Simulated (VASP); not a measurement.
# KF in VASP: how settings move the PBE single point

Aim: see what changed inputs do to the PBE single point of KF in the CsCl structure, under -2.3 % biaxial strain in x and y, z held. This is a trial cell built on a prototype, not taken from a measured structure, and it needn't be the compound's ground state.

The runs shown are made with VASP 6.6.1. PAW datasets, plane waves. The cell comes from a prototype generator: it can be a known phase or a hypothetical one. Spin polarisation is off.

### Step 1. The system as given

The cell comes from an earlier relaxation with r2SCAN in another program, then strained, with the atoms relaxed again.

The symmetry is P4/mmm (No. 123, tetragonal); a = 3.105 Å, c = 3.179 Å in the conventional setting, 15.32 Å³ an atom. Near K stand 8 F at 2.71 Å and 4 K at 3.11 Å; near F stand 8 K at 2.71 Å and 4 F at 3.11 Å.

The structure in full:

```
CELL_PARAMETERS angstrom
3.10512 0.00000 0.00000
0.00000 3.10512 0.00000
0.00000 0.00000 3.17887
ATOMIC_POSITIONS crystal
K 0.00000 0.00000 0.00000
F 0.50000 0.50000 0.50000
```

### Step 2. Baseline

INCAR

```
ENCUT = 520.000000
SIGMA = 0.020000
EDIFF = 1.00e-07
GGA = PE
PREC = Accurate
IBRION = -1
ISIF = 2
ISMEAR = -1
NBANDS = 15
NELM = 120
NSW = 0
LASPH = .TRUE.
LCHARG = .FALSE.
LWAVE = .FALSE.
LREAL = .FALSE.
```

KPOINTS

```
KPOINTS created by Atomic Simulation Environment
0
Gamma
8 8 8
0 0 0
```

POSCAR

```
K  F
 1.0000000000000000
     3.1051209410000000    0.0000000000000000    0.0000000000000000
     0.0000000000000000    3.1051209410000000    0.0000000000000000
     0.0000000000000000    0.0000000000000000    3.1788707423000000
 K   F
   1   1
Cartesian
  0.0000000000000000  0.0000000000000000  0.0000000000000000
  1.5525604705000000  1.5525604705000000  1.5894353711500004
```

A file KPOINTS_OPT adds named points for the levels; it doesn't enter the self-consistent loop.

Potentials: the recommended PBE PAW datasets, 16 valence electrons.

Command:

```
$ mpirun -np 1 vasp_std
```

The closing lines of the self-consistent loop in OSZICAR:

```text
DAV:  11    -0.802401942935E+01   -0.29754E-04   -0.37492E-05  2674   0.674E-02    0.198E-02
DAV:  12    -0.802401569852E+01    0.37308E-05   -0.59027E-06  2821   0.285E-02    0.306E-03
DAV:  13    -0.802401578129E+01   -0.82775E-07   -0.75435E-07  2624   0.844E-03
   1 F= -.80240158E+01 E0= -.80240158E+01  d E =-.132675E-12
```

It took 19 s on 1 MPI rank of Intel Xeon Platinum 8488C, shared host; peak memory 0.16 GiB.

Values of the reference: energy (σ→0) -8.0240 eV, pressure 5.48 GPa, gap on the mesh 7.14 eV.

### Step 3. Altered input 1

INCAR: that of step 2 with these lines changed.

```diff
@@ -15 +15,2 @@
 LREAL = .FALSE.
+ALGO = Conjugate
```

KPOINTS

```
KPOINTS created by Atomic Simulation Environment
0
Gamma
3 3 3
0 0 0
```

POSCAR is that of step 2.

Command:

```
$ mpirun -np 1 vasp_std
```

Printed to the terminal (iteration lines stand in OSZICAR):

```text
POSCAR found type information on POSCAR K F
 POSCAR found :  2 types and       2 ions
 LDA part: xc-table for (Slater+PW92), standard interpolation
 POSCAR, INCAR and KPOINTS ok, starting setup
 FFT: planning ... GRIDC
 FFT: planning ... GRID_SOFT
 FFT: planning ... GRID
 WAVECAR not read
 entering main loop
 gam= 0.000 g(H,U,f)=  0.551E+01 0.298E+01 0.850E-12 ort(H,U,f) = 0.000E+00 0.000E+00 0.000E+00
 gam= 0.000 trial= 0.400  step=  0.4004 mean=  0.4000
 gam= 0.059 g(H,U,f)=  0.323E+00 0.178E+00 0.176E-13 ort(H,U,f) =-0.999E+00 0.810E+00 0.336E-13
 gam= 0.059 trial= 0.400  step=  0.8395 mean=  0.4000
 gam= 0.238 g(H,U,f)=  0.108E+00 0.115E-01 0.312E-13 ort(H,U,f) =-0.803E-01 0.618E-01 0.870E-13
 gam= 0.238 trial= 0.444  step=  0.7409 mean=  0.4440
 gam= 0.060 g(H,U,f)=  0.713E-02 0.257E-04 0.644E-16 ort(H,U,f) =-0.457E-03-0.763E-03 0.192E-13
 gam= 0.060 trial= 0.474  step=  0.6440 mean=  0.4737
 gam= 0.071 g(H,U,f)=  0.476E-03 0.336E-04 0.120E-14 ort(H,U,f) = 0.413E-04-0.530E-04-0.948E-14
 gam= 0.071 trial= 0.491  step=  0.7457 mean=  0.4907
 gam= 0.116 g(H,U,f)=  0.523E-04 0.669E-05 0.307E-15 ort(H,U,f) =-0.714E-05 0.134E-04 0.211E-15
 gam= 0.116 trial= 0.516  step=  0.9384 mean=  0.5162
 gam= 0.249 g(H,U,f)=  0.140E-04 0.679E-06 0.237E-16 ort(H,U,f) =-0.209E-05 0.260E-05 0.776E-16
 gam= 0.249 trial= 0.558  step=  1.3429 mean=  0.5584
 gam= 0.453 g(H,U,f)=  0.572E-05 0.930E-06 0.846E-16 ort(H,U,f) = 0.954E-07-0.115E-05-0.728E-16
 gam= 0.453 trial= 0.637  step=  0.7242 mean=  0.6369
 gam= 0.270 g(H,U,f)=  0.165E-05 0.146E-06 0.167E-18 ort(H,U,f) = 0.261E-06-0.113E-06 0.182E-17
 gam= 0.270 trial= 0.646  step=  0.9035 mean=  0.6456
 gam= 0.268 g(H,U,f)=  0.363E-06 0.117E-06 0.444E-17 ort(H,U,f) =-0.402E-06 0.111E-06 0.419E-17
 gam= 0.268 trial= 0.671  step=  2.6771 mean=  0.6714
  continued last = 2.266  step=  1.1765 harm=  2.6771 4th-ord=  1.1765
  continued last = 1.007  step=  0.9396 harm=  0.9783 4th-ord=  0.9396
  steps along line     -0.67139E-04   0.67139E-04   0.67139E+00   0.22659E+01   0.10071E+01
  energies along line   0.26980E-10  -0.26980E-10  -0.23597E-06   0.19163E-06  -0.26150E-06
 gam= 0.300 g(H,U,f)=  0.126E-06 0.181E-07 0.246E-17 ort(H,U,f) =-0.829E-07-0.293E-07-0.429E-17
 gam= 0.300 trial= 0.698  step=  0.4329 mean=  0.6982
 gam= 0.000 g(H,U,f)=  0.521E-07 0.748E-08 0.104E-17 ort(H,U,f) = 0.505E-07 0.499E-08 0.768E-18
 gam= 0.000 trial= 0.672  step=  0.3186 mean=  0.6717
 final diagonalization occupied
```

OSZICAR:

```text
N       E                     dE             d eps       ncg     rms           ort
DAV:   1     0.989820251889E+02    0.98982E+02   -0.96546E+03    90   0.111E+03
DAV:   2    -0.597110761904E+01   -0.10495E+03   -0.98830E+02    90   0.286E+02
DAV:   3    -0.912951321888E+01   -0.31584E+01   -0.31502E+01    90   0.438E+01
DAV:   4    -0.920503164050E+01   -0.75518E-01   -0.75501E-01    90   0.684E+00
DAV:   5    -0.920773518004E+01   -0.27035E-02   -0.27035E-02    90   0.105E+00
SDA:   6    -0.607127113046E+01    0.31365E+01   -0.27035E-02    90   0.849E+01   0.000E+00
CGA:   7    -0.777159408297E+01   -0.17003E+01   -0.17004E+01    90   0.501E+00  -0.189E+00
CGA:   8    -0.797382546684E+01   -0.20223E+00   -0.20577E+00    90   0.119E+00  -0.185E-01
CGA:   9    -0.801615076277E+01   -0.42325E-01   -0.42522E-01    90   0.716E-02  -0.122E-02
CGA:  10    -0.801843133577E+01   -0.22806E-02   -0.22815E-02    90   0.509E-03  -0.117E-04
CGA:  11    -0.801862170481E+01   -0.19037E-03   -0.18958E-03    90   0.590E-04   0.621E-05
CGA:  12    -0.801864983382E+01   -0.28129E-04   -0.28021E-04    90   0.147E-04   0.509E-06
CGA:  13    -0.801865936422E+01   -0.95304E-05   -0.99456E-05    90   0.665E-05  -0.106E-05
CGA:  14    -0.801866160523E+01   -0.22410E-05   -0.22346E-05    90   0.179E-05   0.148E-06
CGA:  15    -0.801866239560E+01   -0.79037E-06   -0.82798E-06    90   0.480E-06  -0.292E-06
CGA:  16    -0.801866265692E+01   -0.26132E-06   -0.26328E-06    90   0.144E-06  -0.112E-06
SDA:  17    -0.801866267342E+01   -0.16504E-07   -0.23862E-07    90   0.595E-07   0.555E-07
   1 F= -.80186627E+01 E0= -.80186627E+01  d E =-.187227E-12
```

Parts of OUTCAR:

```text
k-points           NKPTS =      6   k-points in BZ     NKDIM =      6   number of bands    NBANDS=     15

   NELECT =      16.0000    total number of electrons

   dimension x,y,z NGX =    24 NGY =   24 NGZ =   24
   dimension x,y,z NGXF=    48 NGYF=   48 NGZF=   48

  energy-cutoff  :      520.00
  volume of cell :       30.65
      direct lattice vectors                 reciprocal lattice vectors
     3.105120941  0.000000000  0.000000000     0.322048648  0.000000000  0.000000000
     0.000000000  3.105120941  0.000000000     0.000000000  0.322048648  0.000000000
     0.000000000  0.000000000  3.178870742     0.000000000  0.000000000  0.314577119

 k-points in reciprocal lattice and weights: KPOINTS created by Atomic Simulation Env
   0.00000000  0.00000000  0.00000000       0.037
   0.33333333  0.00000000  0.00000000       0.148
   0.33333333  0.33333333  0.00000000       0.148
   0.00000000  0.00000000  0.33333333       0.074
   0.33333333  0.00000000  0.33333333       0.296
   0.33333333  0.33333333  0.33333333       0.296

 E-fermi :  -1.0690

 k-point     1 :       0.0000    0.0000    0.0000
  band No.  band energies     occupation
      1     -28.3981      2.00000
      2     -20.6233      2.00000
      3     -11.3071      2.00000
      4     -11.2267      2.00000
      5     -11.2267      2.00000
      6      -1.6974      2.00000
      7      -1.6120      2.00000
      8      -1.6120      2.00000
      9       5.5448      0.00000
     10       6.7670      0.00000
     11       6.8211      0.00000
     12      12.9040      0.00000
     13      12.9040      0.00000
     14      13.0776      0.00000
     15      20.8215      0.00000

 k-point     2 :       0.3333    0.0000    0.0000
  band No.  band energies     occupation
      1     -28.2394      2.00000
      2     -20.6800      2.00000
      3     -11.9390      2.00000
      4     -11.1740      2.00000
      5     -11.1025      2.00000
      6      -2.7152      2.00000
      7      -1.8425      2.00000
      8      -1.7295      2.00000
      9       7.5793      0.00000
     10       7.8456      0.00000
     11       9.4265      0.00000
     12      11.6160      0.00000
     13      11.7627      0.00000
     14      13.2165      0.00000
     15      16.9018      0.00000

 k-point     3 :       0.3333    0.3333    0.0000
  band No.  band energies     occupation
      1     -28.1050      2.00000
      2     -20.5936      2.00000
      3     -12.0678      2.00000
      4     -11.9450      2.00000
      5     -11.0724      2.00000
      6      -2.4217      2.00000
      7      -2.1289      2.00000
      8      -1.7570      2.00000
      9       7.7926      0.00000
     10       8.1207      0.00000
     11      11.0341      0.00000
     12      11.0393      0.00000
     13      11.3815      0.00000
     14      12.0511      0.00000
     15      17.2845      0.00000

[... the tables of k-points 4 to 6 left out ...]

  Total        1.2177825      1.2177825      0.7675500      0.0000000      0.0000000      0.0000000
  in kB       63.6576188     63.6576188     40.1224422      0.0000000      0.0000000      0.0000000
  external PRESSURE =      55.8125600 kB  Pullay stress =       0.0000000 kB

 POSITION                                       TOTAL-FORCE (eV/Angst)
 -----------------------------------------------------------------------------------
      0.00000      0.00000      0.00000         0.000000      0.000000      0.000000
      1.55256      1.55256      1.58944         0.000000      0.000000      0.000000
 -----------------------------------------------------------------------------------
    total drift:                                0.000000      0.000000     -0.000000

  FREE ENERGIE OF THE ION-ELECTRON SYSTEM (eV)
  ---------------------------------------------------
  free  energy   TOTEN  =        -8.0186626734 eV

  energy  without entropy=       -8.0186626734  energy(sigma->0) =       -8.01866267
```

Wall time 7.8 s (1 MPI rank of Intel Xeon Platinum 8488C, shared host); peak memory 0.13 GiB.

Changed: ALGO = Conjugate, mesh 3×3×3. VASP runs to the end. Against the reference the energy moves by +2.7 meV/atom; the gap on the mesh goes from 7.14 to 7.16 eV.

### Step 4. Altered input 2

INCAR: that of step 2 with these lines changed.

```diff
@@ -15 +15,2 @@
 LREAL = .FALSE.
+NELECT = 16.5
```

KPOINTS is that of step 2.

POSCAR is that of step 2.

Command:

```
$ mpirun -np 1 vasp_std
```

Printed to the terminal (iteration lines stand in OSZICAR):

```text
POSCAR found type information on POSCAR K F
 POSCAR found :  2 types and       2 ions
 LDA part: xc-table for (Slater+PW92), standard interpolation
 POSCAR, INCAR and KPOINTS ok, starting setup
 FFT: planning ... GRIDC
 FFT: planning ... GRID_SOFT
 FFT: planning ... GRID
 WAVECAR not read
 entering main loop
 the old and the new charge density differ
    0.726E+00
```

OSZICAR:

```text
N       E                     dE             d eps       ncg     rms          rms(c)
DAV:   1     0.113968977295E+03    0.11397E+03   -0.87612E+03  2250   0.109E+03
DAV:   2    -0.152226684984E+01   -0.11549E+03   -0.10829E+03  2930   0.296E+02
DAV:   3    -0.570537048669E+01   -0.41831E+01   -0.41481E+01  2779   0.493E+01
DAV:   4    -0.581621199993E+01   -0.11084E+00   -0.11073E+00  3139   0.786E+00
DAV:   5    -0.581857441002E+01   -0.23624E-02   -0.23624E-02  3101   0.946E-01    0.726E+00
DAV:   6    -0.465582229462E+01    0.11628E+01   -0.32226E+00  2320   0.154E+01    0.566E+00
DAV:   7    -0.462386162022E+01    0.31961E-01   -0.11544E-01  2783   0.251E+00    0.288E+00
DAV:   8    -0.460706858033E+01    0.16793E-01   -0.40846E-02  2922   0.181E+00    0.452E-01
DAV:   9    -0.460705239426E+01    0.16186E-04   -0.27689E-03  2891   0.476E-01    0.117E-01
DAV:  10    -0.460701103200E+01    0.41362E-04   -0.52117E-04  2654   0.234E-01    0.622E-02
DAV:  11    -0.460702728140E+01   -0.16249E-04   -0.52021E-05  2721   0.788E-02    0.352E-02
DAV:  12    -0.460702490878E+01    0.23726E-05   -0.48146E-06  3104   0.252E-02    0.659E-03
DAV:  13    -0.460702473098E+01    0.17780E-06   -0.14719E-06  2860   0.113E-02    0.175E-03
DAV:  14    -0.460702451885E+01    0.21213E-06   -0.10617E-07  2201   0.261E-03    0.836E-04
DAV:  15    -0.460702450750E+01    0.11355E-07   -0.68027E-09  1440   0.735E-04
   1 F= -.46070245E+01 E0= -.46062772E+01  d E =-.149468E-02
```

OUTCAR, selected sections:

```text
k-points           NKPTS =     75   k-points in BZ     NKDIM =     75   number of bands    NBANDS=     15

   NELECT =      16.5000    total number of electrons

   dimension x,y,z NGX =    24 NGY =   24 NGZ =   24
   dimension x,y,z NGXF=    48 NGYF=   48 NGZF=   48

  energy-cutoff  :      520.00
  volume of cell :       30.65
      direct lattice vectors                 reciprocal lattice vectors
     3.105120941  0.000000000  0.000000000     0.322048648  0.000000000  0.000000000
     0.000000000  3.105120941  0.000000000     0.000000000  0.322048648  0.000000000
     0.000000000  0.000000000  3.178870742     0.000000000  0.000000000  0.314577119

 k-points in reciprocal lattice and weights: KPOINTS created by Atomic Simulation Env
   0.00000000  0.00000000  0.00000000       0.002
   0.12500000  0.00000000  0.00000000       0.008
   0.25000000  0.00000000  0.00000000       0.008
   0.37500000  0.00000000  0.00000000       0.008
   0.50000000  0.00000000  0.00000000       0.004
   0.12500000  0.12500000  0.00000000       0.008
   0.25000000  0.12500000  0.00000000       0.016
   0.37500000  0.12500000  0.00000000       0.016
[... 67 more k-points ...]

 E-fermi :   7.0641

 k-point     1 :       0.0000    0.0000    0.0000
  band No.  band energies     occupation
      1     -28.3284      2.00000
      2     -20.9525      2.00000
      3     -11.2615      2.00000
      4     -11.1542      2.00000
      5     -11.1542      2.00000
      6      -1.9990      2.00000
      7      -1.9333      2.00000
      8      -1.9333      2.00000
      9       4.8959      2.00000
     10       6.3238      2.00000
     11       6.4303      2.00000
     12      12.8508      0.00000
     13      12.8508      0.00000
     14      13.0506      0.00000
     15      20.2942      0.00000

 k-point     2 :       0.1250    0.0000    0.0000
  band No.  band energies     occupation
      1     -28.2963      2.00000
      2     -20.9627      2.00000
      3     -11.3143      2.00000
      4     -11.2342      2.00000
      5     -11.1286      2.00000
      6      -2.1930      2.00000
      7      -2.0273      2.00000
      8      -1.9561      2.00000
      9       5.3731      2.00000
     10       6.4920      2.00000
     11       6.8622      1.99992
     12      12.5182      0.00000
     13      12.7120      0.00000
     14      12.9122      0.00000
     15      19.3926      0.00000

 k-point     3 :       0.2500    0.0000    0.0000
  band No.  band energies     occupation
      1     -28.2170      2.00000
      2     -20.9901      2.00000
      3     -11.6763      2.00000
      4     -11.1671      2.00000
      5     -11.0659      2.00000
      6      -2.7454      2.00000
      7      -2.0981      2.00000
      8      -2.0135      2.00000
      9       6.4902      2.00000
     10       6.8900      1.99967
     11       8.0447      0.00000
     12      11.8546      0.00000
     13      12.0331      0.00000
     14      13.0661      0.00000
     15      17.4045      0.00000

[... the tables of k-points 4 to 75 left out ...]

  Total        5.9943327      5.9943327      5.9634914      0.0000000      0.0000000      0.0000000
  in kB      313.3440942    313.3440942    311.7319186      0.0000000      0.0000000      0.0000000
  external PRESSURE =     312.8067023 kB  Pullay stress =       0.0000000 kB

 POSITION                                       TOTAL-FORCE (eV/Angst)
 -----------------------------------------------------------------------------------
      0.00000      0.00000      0.00000         0.000000      0.000000      0.000000
      1.55256      1.55256      1.58944         0.000000      0.000000      0.000000
 -----------------------------------------------------------------------------------
    total drift:                                0.000000      0.000000     -0.000000

  FREE ENERGIE OF THE ION-ELECTRON SYSTEM (eV)
  ---------------------------------------------------
  free  energy   TOTEN  =        -4.6070245075 eV

  energy  without entropy=       -4.6055298244  energy(sigma->0) =       -4.60627717
```

It took 16 s on 1 MPI rank of Intel Xeon Platinum 8488C, shared host; peak memory 0.16 GiB.

Changed: NELECT = 16.5. VASP runs to the end. Its total energy is on another scale than the reference's; the pressure goes from 5.5 to 31.3 GPa. The pressure of a charged cell depends on the background and is no physical response. The cell is charged, with a uniform background to balance it.

(Continued in part 2 of 2.)
